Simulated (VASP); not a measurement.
Method: LDA (Ceperley-Alder, Perdew-Zunger) with spin-orbit coupling, VASP's LDA PAW potentials (set 64) (plane waves; VASP).

VASP ran on this input.

INCAR:
```
ALGO  =  Normal
EDIFF  =  1E-6
ENCUT  =  400
GGA_COMPAT  =  .FALSE.
ISIF  =  2
ISMEAR  =  0
LASPH  =  .TRUE.
LCHARG  =  .FALSE.
LMAXMIX  =  4
LNONCOLLINEAR  =  .TRUE.
LORBIT  =  11
LREAL  =  .FALSE.
LSORBIT  =  .TRUE.
LWAVE  =  .FALSE.
MAGMOM  =  6*0.0
NELM  =  100
PREC  =  Accurate
SIGMA  =  0.2
SYSTEM  =  ZrN
```

### KPOINTS
```
Automatic mesh
0
Gamma
16 16 16
0 0 0
```

### POSCAR
```
ZrN
1
    0.0000000000     2.2900000000     2.2900000000
    2.2900000000     0.0000000000     2.2900000000
    2.2900000000     2.2900000000     0.0000000000
Zr N
1 1
Direct
  0.0000000000   0.0000000000   0.0000000000
  0.5000000000   0.5000000000   0.5000000000
```

POTCAR, in this order: Zr_sv N (LDA.64 set). Program: vasp_ncl.

At this cut-off the stress carries a Pulay error, which pulls relaxed volumes low.

Task: Predict the energy per atom (σ→0), pressure, band gap (on the k-mesh).

Result: 
| Property | Result |
|---|---|
| energy per atom (σ→0) | -11.235 eV/atom |
| band gap (on the k-mesh) | none (metal, semimetal or under 0.01 eV) |
| pressure | -11.83 GPa |

File OSZICAR:
```
...
DAV:   8    -0.224849578737E+02    0.27073E-01   -0.23879E-01  8112   0.407E+00    0.704E-01
DAV:   9    -0.224777643942E+02    0.71935E-02   -0.56792E-02  9400   0.156E+00    0.367E-01
DAV:  10    -0.224773983622E+02    0.36603E-03   -0.60565E-03  8360   0.791E-01    0.178E-01
DAV:  11    -0.224773944543E+02    0.39079E-05   -0.25046E-04  9112   0.167E-01    0.352E-02
DAV:  12    -0.224773950356E+02   -0.58135E-06   -0.36269E-05  8744   0.558E-02    0.190E-02
DAV:  13    -0.224773918469E+02    0.31887E-05   -0.13022E-05  8280   0.290E-02    0.604E-03
DAV:  14    -0.224773918191E+02    0.27850E-07   -0.51250E-07  4776   0.763E-03
   1 F= -.22477392E+02 E0= -.22470967E+02  d E =-.128495E-01  mag=     0.0000    -0.0000    -0.0000
```

The structure is a typed ZrN crystal (Fm-3m). The cell was not relaxed at this level. The run is one of a series of settings (GGA_COMPAT = .FALSE., LNONCOLLINEAR = .TRUE., LSORBIT = .TRUE., MAGMOM = 0.0 0.0 0.0 0.0 0.0 0.0, program vasp_ncl against the base run), some of them coarse on purpose.
